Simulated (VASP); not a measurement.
# GdB2Ru (Amm2) in VASP: relaxation of cell and atoms with PBE+U

Aim: the relaxation of cell and atoms of GdB2Ru with PBE+U.

Program: VASP 6.6.1. These are calculated values, not measurements. Logs are shortened: lines on timing, memory, paths and dates and some standing lists are left out, and cuts for length are marked.

**1. The cell of the first run**

The structure is orthorhombic, space group Amm2 (No. 38). Conventional cell: a = 3.893 Å, b = 4.930 Å, c = 6.333 Å, α = 90.00°, β = 90.00°, γ = 90.00°. Within 3.7 Å of Gd (site symmetry mm2) lie 8 B at 2.79 to 2.87 Å and 6 Ru at 3.20 to 3.22 Å. Within 2.7 Å of Ru (site symmetry mm2) lie 4 B at 2.02 to 2.13 Å. B (site symmetry m) has 1 B at 1.70 Å and 2 Ru at 2.02 to 2.13 Å within 2.3 Å.

**2. Relaxation of cell and atoms, PBE+U, collinear spin, ferromagnetic start**

INCAR

```
  PREC = Accurate
  ENCUT = 600
  EDIFF = 1E-6
  ISMEAR = -1
  SIGMA = 0.1
  LREAL = F
  LASPH = T
  NELM = 150
  ALGO = Normal
  ISIF = 3
  LWAVE = F
  LCHARG = F
  ISPIN = 2
  MAGMOM = 7 0 0 0
  LORBIT = 11
  LMAXMIX = 6
  LDAU = T
  LDAUTYPE = 2
  LDAUL = 3 -1 -1
  LDAUU = 6 0 0
  LDAUJ = 0 0 0
  LDAUPRINT = 1
  GGA = PE
  IBRION = 2
  NSW = 80
  EDIFFG = -0.01
  KPAR = 4
```

KPOINTS

```
Automatic mesh
0
Gamma
  10 10 10
```

POSCAR

```
GdB2Ru
1.0
    3.8933228800      0.0000000000      0.0000000000
    0.0000000000      2.4648688500      3.1663335800
    0.0000000000     -2.4648688500      3.1663335800
Gd Ru B
1 1 2
Direct
    0.0000000000      0.9880162900      0.9880162900
    0.5000000000      0.3940179900      0.3940179900
    0.5000000000      0.5286449000      0.8743183300
    0.5000000000      0.8743183300      0.5286449000
```

Potentials or basis: VASP PAW PBE potentials, release 64 (Gd, Ru_pv, B).

Run with:

```console
$ cat potpaw_PBE.64/Gd/POTCAR potpaw_PBE.64/Ru_pv/POTCAR potpaw_PBE.64/B/POTCAR > POTCAR
$ mpirun -np 4 vasp_std > vasp.out
```

OUTCAR:

```text
PREC = Accurate
   ENCUT = 600
   EDIFF = 1E-6
   ISMEAR = -1
   LREAL = F
   LASPH = T
   NELM = 150
   ISIF = 3
   ISPIN = 2
   LORBIT = 11
   GGA = PE
   IBRION = 2
   NSW = 80
   EDIFFG = -0.01

 ion  position               nearest neighbor table
   1  0.000  0.988  0.988-   3 2.79   4 2.79   3 2.79   4 2.79   2 3.20   2 3.20   2 3.20   2 3.20
                             2 3.22   2 3.22
   2  0.500  0.394  0.394-   3 2.02   4 2.02   3 2.13   4 2.13   1 3.20   1 3.20   1 3.20   1 3.20
                             1 3.22   1 3.22
   3  0.500  0.529  0.874-   4 1.70   2 2.02   2 2.13   1 2.79   1 2.79
   4  0.500  0.874  0.529-   3 1.70   2 2.02   2 2.13   1 2.79   1 2.79

  LATTYP: Found a base centered orthorhombic cell.
 ALAT       =     4.9297377000
 B/A-ratio  =     1.2845850115
 C/A-ratio  =     0.7897626845

  Lattice vectors:

 A1 = (   0.0000000000,   2.4648688500,  -3.1663335800)
 A2 = (   0.0000000000,   2.4648688500,   3.1663335800)
 A3 = (   3.8933228800,   0.0000000000,   0.0000000000)

Analysis of symmetry for initial positions (statically):
=====================================================================
 Subroutine PRICEL returns:
 Original cell was already a primitive cell.

 Routine SETGRP: Setting up the symmetry group for a
 base centered orthorhombic supercell.

 Subroutine GETGRP returns: Found  4 space group operations
 (whereof  4 operations were pure point group operations)
 out of a pool of  8 trial point group operations.

The static configuration has the point symmetry C_2v.

Analysis of symmetry for dynamics (positions and initial velocities):
=====================================================================
 Subroutine PRICEL returns:
 Original cell was already a primitive cell.

 Routine SETGRP: Setting up the symmetry group for a
 base centered orthorhombic supercell.

 Subroutine GETGRP returns: Found  4 space group operations
 (whereof  4 operations were pure point group operations)
 out of a pool of  8 trial point group operations.

The dynamic configuration has the point symmetry C_2v.

Analysis of structural, dynamic, and magnetic symmetry:
=====================================================================
 Subroutine PRICEL returns:
 Original cell was already a primitive cell.

 Routine SETGRP: Setting up the symmetry group for a
 base centered orthorhombic supercell.

 Subroutine GETGRP returns: Found  4 space group operations
 (whereof  4 operations were pure point group operations)
 out of a pool of  8 trial point group operations.

The overall configuration has the point symmetry C_2v.

 Subroutine INISYM returns: Found  4 space group operations
 (whereof  4 operations are pure point group operations),
 and found     1 'primitive' translations

----------------------------------------------------------------------------------------

                                     Primitive cell

  volume of cell :      60.7716

  direct lattice vectors                    reciprocal lattice vectors
     3.893322880  0.000000000  0.000000000     0.256850005  0.000000000  0.000000000
     0.000000000  2.464868850  3.166333580     0.000000000  0.202850549  0.157911347
     0.000000000 -2.464868850  3.166333580     0.000000000 -0.202850549  0.157911347

  length of vectors
     3.893322880  4.012635890  4.012635890     0.256850005  0.257068743  0.257068743

  position of ions in fractional coordinates (direct lattice)
     0.000000000  0.988016290  0.988016290
     0.500000000  0.394017990  0.394017990
     0.500000000  0.528644900  0.874318330
     0.500000000  0.874318330  0.528644900

  ion indices of the primitive-cell ions
   primitive index   ion index
[... 94 lines left out ...]
   IMIX   =      4    mixing-type and parameters
     AMIX     =   0.40;   BMIX     =  1.00
     AMIX_MAG =   1.60;   BMIX_MAG =  1.00
  volume/ion in A,a.u.               =      15.19       102.53
  Fermi-wavevector in a.u.,A,eV,Ry     =   1.399917  2.645460 26.664270  1.959769
  Thomas-Fermi vector in A             =   2.522929
   LORBIT       =     11    0 simple, 1 ext, 2 COOP (PROOUT), +10 PAW based schemes
 LDA+U is selected, type is set to LDAUTYPE =  2
   angular momentum for each species LDAUL =     3   -1   -1
   U (eV)           for each species LDAUU =   6.0  0.0  0.0
   J (eV)           for each species LDAUJ =   0.0  0.0  0.0
   GGA     = PE    functional components
   LHFCALC =     F    Hartree Fock is set to
   AEXX    =    0.0000 exact exchange contribution
   IVDW    =     0    specifies the selected vdW correction
   LEPSILON=     F    determine dielectric tensor
   LRPA    =     F    only Hartree local field effects (RPA)
 conjugate gradient relaxation of ions
 spin polarized calculation
  energy-cutoff  :      600.00
  volume of cell :       60.77
 maximum number of plane-waves:      2046
 NGX is ok and might be reduce to    32
   NGX = 15   NGY = 17   NGZ = 17

--------------------------------------- Ionic step        1  -------------------------------------------

 number of electron      38.0000006 magnetization       7.1759245

 Free energy of the ion-electron system (eV)
  ---------------------------------------------------
  ext. energy  EPLUGINS =         0.00000000
  ---------------------------------------------------
  free energy    TOTEN  =       -35.09975869 eV

  energy without entropy =      -35.01368118  energy(sigma->0) =      -35.05671993

------------------------ aborting loop because EDIFF is reached ----------------------------------------

  FORCE on cell =-STRESS in cart. coord.  units (eV):
  Direction    XX          YY          ZZ          XY          YZ          ZX
  --------------------------------------------------------------------------------------
  -------------------------------------------------------------------------------------
  Total        0.1203488      0.0989819      0.2306989      0.0000000      0.0000000      0.0000000
  in kB        3.1728652      2.6095486      6.0821230      0.0000000      0.0000000      0.0000000
  external PRESSURE =       3.9548456 kB  Pullay stress =       0.0000000 kB
[... 95 lines left out ...]
  FREE ENERGIE OF THE ION-ELECTRON SYSTEM (eV)
  ---------------------------------------------------
  free  energy   TOTEN  =       -35.1000628460 eV

  energy  without entropy=      -35.0139707532  energy(sigma->0) =      -35.05701680

[... ionic steps 4 to 15 ...]

--------------------------------------- Ionic step       16  -------------------------------------------

 number of electron      38.0000005 magnetization       7.1644962

------------------------ aborting loop because EDIFF is reached ----------------------------------------
[... 65 lines left out ...]
  FREE ENERGIE OF THE ION-ELECTRON SYSTEM (eV)
  ---------------------------------------------------
  free  energy   TOTEN  =       -35.1003106490 eV

  energy  without entropy=      -35.0167352382  energy(sigma->0) =      -35.05852294

atom =   1  type =  1  l = 3

 onsite density matrix

spin component  1

  0.9917  0.0000 -0.0000  0.0000  0.0000  0.0000  0.0000
  0.0000  0.9906  0.0000  0.0000  0.0000  0.0000  0.0000
 -0.0000  0.0000  0.9905  0.0000  0.0000  0.0000  0.0000
  0.0000  0.0000  0.0000  0.9912  0.0000 -0.0005  0.0000
  0.0000  0.0000  0.0000  0.0000  0.9902  0.0000 -0.0008
  0.0000  0.0000  0.0000 -0.0005  0.0000  0.9911  0.0000
  0.0000  0.0000  0.0000  0.0000 -0.0008  0.0000  0.9902

spin component  2

  0.0051  0.0000 -0.0006  0.0000  0.0000  0.0000  0.0000
  0.0000  0.0044  0.0000  0.0000  0.0000  0.0000  0.0000
 -0.0006  0.0000  0.0019  0.0000  0.0000  0.0000  0.0000
  0.0000  0.0000  0.0000  0.0035  0.0000 -0.0018  0.0000
  0.0000  0.0000  0.0000  0.0000  0.0034  0.0000 -0.0006
  0.0000  0.0000  0.0000 -0.0018  0.0000  0.0040  0.0000
  0.0000  0.0000  0.0000  0.0000 -0.0006  0.0000  0.0029

 occupancies and eigenvectors

  o =  0.0018  v =  0.0000  0.0000  0.0000  0.0000  0.0000  0.0000  0.0000 -0.1688  0.0000 -0.9857  0.0000  0.0000  0.0000  0.0000      0.0000  0.0000  0.0000  0.0000  0.0000  0.0000  0.0000  0.0000  0.0000  0.0000  0.0000  0.0000  0.0000  0.0000
  o =  0.0020  v =  0.0000  0.0000  0.0000  0.0000  0.0000  0.0000  0.0000  0.0000  0.0000  0.0000 -0.7581  0.0000 -0.6521  0.0000      0.0000  0.0000  0.0000  0.0000  0.0000  0.0000  0.0000  0.0000  0.0000  0.0000  0.0000  0.0000  0.0000  0.0000
  o =  0.0025  v =  0.0000  0.0000  0.0000  0.0000  0.0000  0.0000  0.0000  0.0000  0.0000  0.0000  0.0000  0.5596  0.0000  0.8287      0.0000  0.0000  0.0000  0.0000  0.0000  0.0000  0.0000  0.0000  0.0000  0.0000  0.0000  0.0000  0.0000  0.0000
  o =  0.0038  v =  0.0000  0.0000  0.0000  0.0000  0.0000  0.0000  0.0000  0.0000  0.0000  0.0000  0.0000  0.8287  0.0000 -0.5596      0.0000  0.0000  0.0000  0.0000  0.0000  0.0000  0.0000  0.0000  0.0000  0.0000  0.0000  0.0000  0.0000  0.0000
  o =  0.0044  v =  0.0000  0.0000  0.0000  0.0000  0.0000  0.0000  0.0000  0.0000  1.0000  0.0000  0.0000  0.0000  0.0000  0.0000      0.0000  0.0000  0.0000  0.0000  0.0000  0.0000  0.0000  0.0000  0.0000  0.0000  0.0000  0.0000  0.0000  0.0000
  o =  0.0052  v =  0.0000  0.0000  0.0000  0.0000  0.0000  0.0000  0.0000 -0.9857  0.0000  0.1688  0.0000  0.0000  0.0000  0.0000      0.0000  0.0000  0.0000  0.0000  0.0000  0.0000  0.0000  0.0000  0.0000  0.0000  0.0000  0.0000  0.0000  0.0000
  o =  0.0056  v =  0.0000  0.0000  0.0000  0.0000  0.0000  0.0000  0.0000  0.0000  0.0000  0.0000 -0.6521  0.0000  0.7581 -0.0000      0.0000  0.0000  0.0000  0.0000  0.0000  0.0000  0.0000  0.0000  0.0000  0.0000  0.0000  0.0000  0.0000  0.0000
  o =  0.9894  v =  0.0000  0.0000  0.0000  0.0000 -0.7102  0.0000 -0.7040  0.0000  0.0000  0.0000  0.0000  0.0000  0.0000  0.0000      0.0000  0.0000  0.0000  0.0000  0.0000  0.0000  0.0000  0.0000  0.0000  0.0000  0.0000  0.0000  0.0000  0.0000
  o =  0.9905  v = -0.0031 -0.0000 -1.0000  0.0000  0.0000  0.0000  0.0000  0.0000  0.0000  0.0000  0.0000  0.0000  0.0000  0.0000      0.0000  0.0000  0.0000  0.0000  0.0000  0.0000  0.0000  0.0000  0.0000  0.0000  0.0000  0.0000  0.0000  0.0000
  o =  0.9906  v =  0.0000  0.0000  0.0000 -0.6883  0.0000 -0.7254  0.0000  0.0000  0.0000  0.0000  0.0000  0.0000  0.0000  0.0000      0.0000  0.0000  0.0000  0.0000  0.0000  0.0000  0.0000  0.0000  0.0000  0.0000  0.0000  0.0000  0.0000  0.0000
  o =  0.9906  v = -0.0000  1.0000 -0.0000  0.0000  0.0000  0.0000  0.0000  0.0000  0.0000  0.0000  0.0000  0.0000  0.0000  0.0000      0.0000  0.0000  0.0000  0.0000  0.0000  0.0000  0.0000  0.0000  0.0000  0.0000  0.0000  0.0000  0.0000  0.0000
  o =  0.9911  v =  0.0000  0.0000  0.0000  0.0000 -0.7040  0.0000  0.7102  0.0000  0.0000  0.0000  0.0000  0.0000  0.0000  0.0000      0.0000  0.0000  0.0000  0.0000  0.0000  0.0000  0.0000  0.0000  0.0000  0.0000  0.0000  0.0000  0.0000  0.0000
  o =  0.9917  v =  0.0000  0.0000  0.0000 -0.7254  0.0000  0.6883  0.0000  0.0000  0.0000  0.0000  0.0000  0.0000  0.0000  0.0000      0.0000  0.0000  0.0000  0.0000  0.0000  0.0000  0.0000  0.0000  0.0000  0.0000  0.0000  0.0000  0.0000  0.0000
  o =  0.9917  v = -1.0000 -0.0000  0.0031  0.0000  0.0000  0.0000  0.0000  0.0000  0.0000  0.0000  0.0000  0.0000  0.0000  0.0000      0.0000  0.0000  0.0000  0.0000  0.0000  0.0000  0.0000  0.0000  0.0000  0.0000  0.0000  0.0000  0.0000  0.0000

--------------------------------------- Ionic step       18  -------------------------------------------

 number of electron      38.0000005 magnetization       7.1648635

 Free energy of the ion-electron system (eV)
  ---------------------------------------------------
  ext. energy  EPLUGINS =         0.00000000
  ---------------------------------------------------
  free energy    TOTEN  =       -35.10031550 eV

  energy without entropy =      -35.01672957  energy(sigma->0) =      -35.05852253

 E-fermi :   5.3155     XC(G=0): -11.3742

 val. band max:        5.3150402410   @ k =   0.0000  -0.2000   0.1000
 cond. band min:       5.3158338192   @ k =   0.0000   0.2000   0.1000
 fundamental gap:      0.0007935782
 Fermi energy:         5.3154750067

 spin component 1

 k-point     1 :       0.0000    0.0000    0.0000
  band No.  band energies     occupation
      1     -39.3930      1.00000
      2     -37.3295      1.00000
      3     -37.1871      1.00000
      4     -36.8043      1.00000
      5     -16.7223      1.00000
      6     -16.6984      1.00000
[... 1466 lines left out ...]
  FREE ENERGIE OF THE ION-ELECTRON SYSTEM (eV)
  ---------------------------------------------------
  free  energy   TOTEN  =       -35.1003155026 eV

  energy  without entropy=      -35.0167295662  energy(sigma->0) =      -35.05852253

 reached required accuracy - stopping structural energy minimisation

 total charge

# of ion       s       p       d       f       tot
--------------------------------------------------
    1        2.032   5.638   0.512   6.955  15.137
    2        0.423   6.325   6.093   0.000  12.841
    3        0.744   1.120   0.000   0.000   1.865
    4        0.744   1.120   0.000   0.000   1.865
--------------------------------------------------
tot          3.943  14.204   6.605   6.955  31.707

 magnetization (x)

# of ion       s       p       d       f       tot
--------------------------------------------------
    1       -0.006  -0.085   0.075   6.905   6.890
    2       -0.005   0.003  -0.008   0.000  -0.010
    3       -0.005   0.000   0.000   0.000  -0.005
    4       -0.005   0.000   0.000   0.000  -0.005
--------------------------------------------------
tot         -0.020  -0.081   0.067   6.905   6.871
```

Run time: 22 min. Hardware: 4 MPI ranks of Intel Xeon Platinum 8259CL at 2.50GHz (Skylake/Cascade Lake), shared host; peak memory 0.73 GiB.

Results:

```
Free energy                                           : -35.1003 eV
Relaxed volume                                        : 15.25 Å³/atom
Relaxed cell                                          : a = 3.905 Å, b = 4.017 Å, c = 4.017 Å, α = 75.55°, β = 90.00°, γ = 90.00°
Space group after relaxing (to 0.1 Å)                 : Amm2 (No. 38)
Energy gained by relaxing                             : 0.1 meV/atom
Ionic steps                                           : 18
Pressure after relaxing                               : 0.0 GPa
Largest force after relaxing                          : 0.005 eV/Å
Net moment                                            : 7.16 μB per cell
Site moments                                          : Gd +6.89; Ru -0.01; B -0.01 μB
Valence electrons inside the program's atomic spheres : Gd 15.14; Ru 12.84; B 1.86
```

Forces in eV/Å, atoms in the order of the input:
```
Gd   0.000  0.000 -0.004
Ru   0.000  0.000 -0.005
B    0.000  0.003  0.004
B    0.000 -0.003  0.004
```

The path:
| step | energy change (eV) | largest force (eV/Å) | pressure (GPa) | volume (Å³) |
| --- | --- | --- | --- | --- |
| 1 | 0.0000 | 0.0231 | 0.40 | 60.77 |
| 2 | -0.0001 | 0.0183 | -0.43 | 61.10 |
| 3 | -0.0003 | 0.0175 | -0.04 | 60.97 |
| 4 | -0.0004 | 0.0143 | -0.05 | 60.99 |
| 5 | -0.0005 | 0.0208 | -0.06 | 61.03 |
| 6 | -0.0005 | 0.0194 | -0.06 | 61.02 |
| 7 | -0.0005 | 0.0158 | -0.05 | 61.00 |
| 8 | -0.0005 | 0.0179 | -0.04 | 61.01 |
| 9 | -0.0005 | 0.0190 | -0.03 | 61.02 |
| 10 | -0.0005 | 0.0191 | -0.03 | 61.02 |
| 11 | -0.0005 | 0.0145 | 0.02 | 61.00 |
| 12 | -0.0005 | 0.0135 | 0.02 | 61.00 |
| 13 | -0.0005 | 0.0122 | 0.01 | 61.00 |
| 14 | -0.0005 | 0.0117 | 0.02 | 61.00 |
| 15 | -0.0006 | 0.0123 | 0.02 | 61.01 |
| 16 | -0.0005 | 0.0136 | -0.03 | 61.03 |
| 17 | -0.0006 | 0.0100 | -0.08 | 61.02 |
| 18 | -0.0006 | 0.0054 | 0.00 | 61.02 |

Final structure:
```xyz
4
Lattice="3.9052 0.0000 0.0000 0.0000 2.4606 3.1749 0.0000 -2.4606 3.1749" Properties=species:S:1:pos:R:3 pbc="T T T"
Gd    0.0000    0.0000    6.2716
Ru    1.9526    0.0000    2.5064
B     1.9526   -0.8539    4.4532
B     1.9526    0.8539    4.4532
```

Levels at points of the mesh, in eV from the Fermi level:
Spin up:
| k point | band 19 | band 20 | band 21 | band 22 | band 23 | band 24 | band 25 | band 26 | band 27 |
| --- | --- | --- | --- | --- | --- | --- | --- | --- | --- |
| (0.00, 0.00, 0.00) | -2.13 | -1.66 | -1.44 | -0.46 | 0.17 | 1.52 | 1.78 | 2.77 | 3.11 |
| (0.50, 0.00, 0.00) | -2.85 | -2.27 | -1.75 | -0.48 | -0.02 | 0.56 | 3.05 | 3.16 | 4.28 |
| (0.00, 0.50, 0.00) | -2.83 | -2.04 | -1.52 | -0.91 | -0.28 | 0.97 | 1.95 | 3.23 | 4.03 |
| (0.50, 0.50, 0.00) | -3.06 | -1.82 | -1.41 | -0.92 | -0.17 | 1.05 | 2.06 | 3.74 | 4.90 |
| (0.00, 0.50, 0.50) | -3.57 | -2.75 | -2.40 | -2.36 | 0.60 | 1.58 | 3.73 | 3.75 | 3.96 |
| (0.50, 0.50, 0.50) | -3.15 | -2.93 | -2.40 | -0.12 | 0.22 | 1.07 | 1.48 | 4.03 | 5.17 |
Spin down:
| k point | band 12 | band 13 | band 14 | band 15 | band 16 | band 17 | band 18 | band 19 |
| --- | --- | --- | --- | --- | --- | --- | --- | --- |
| (0.00, 0.00, 0.00) | -2.16 | -1.64 | -1.42 | -0.43 | 0.34 | 1.80 | 2.30 | 2.84 |
| (0.50, 0.00, 0.00) | -2.76 | -2.14 | -1.72 | -0.28 | 0.00 | 0.85 | 2.81 | 3.29 |
| (0.00, 0.50, 0.00) | -2.80 | -1.97 | -1.48 | -0.86 | -0.13 | 1.22 | 2.35 | 3.26 |
| (0.50, 0.50, 0.00) | -2.95 | -1.77 | -1.32 | -0.64 | -0.10 | 1.31 | 1.97 | 3.55 |
| (0.00, 0.50, 0.50) | -3.48 | -2.65 | -2.36 | -2.23 | 0.64 | 1.75 | 3.67 | 3.80 |
| (0.50, 0.50, 0.50) | -2.98 | -2.88 | -2.30 | 0.24 | 0.25 | 1.05 | 1.69 | 3.52 |

Eigenvalues of the final occupation matrices:
```csv
site,spin,trace,eigenvalues
site 1 f,1,6.94,0.99 0.99 0.99 0.99 0.99 0.99 0.99
site 1 f,2,0.03,0.00 0.00 0.00 0.00 0.00 0.01 0.01
```

Caveat: spin-orbit coupling is left out, which moves the levels of the heavy elements; a cell with one magnetic atom can't hold antiferromagnetic order, which such compounds often take.
